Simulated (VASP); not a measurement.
Consider the following.

```xyz
5
Lattice="4.0642 0.0000 0.0000 0.0000 4.0642 0.0000 0.0000 0.0000 4.0642" Properties=species:S:1:pos:R:3 pbc="T T T"
Sr     2.0321     2.0321     2.0321
Sn     0.0000     0.0000     0.0000
O      2.0321     0.0000     0.0000
O      0.0000     2.0321     0.0000
O      0.0000     0.0000     2.0321
```

Computed with PBEsol GGA with spin-orbit coupling, VASP's PBE PAW potentials (set 64) (plane waves; VASP). Run with 520 eV cut-off, 5×5×5 Γ-centred mesh, Gaussian smearing of 0.050 eV, potentials Sr_sv Sn_d O.

### Question
Predict the energy per atom (σ→0), band gap (over mesh and band path) with the smallest direct gap where there is one.

### Answer

- band gap (over mesh and band path) = 1.30 eV
- smallest direct gap (over mesh and band path) = 2.13 eV
- energy per atom (σ→0) = -639.5 kJ/mol of atoms

Only differences to runs with the same potentials and settings are physical.

The structure comes from a computed database's SrSnO3 entry (Pm-3m); how it stands against other phases isn't given here. It was relaxed first.
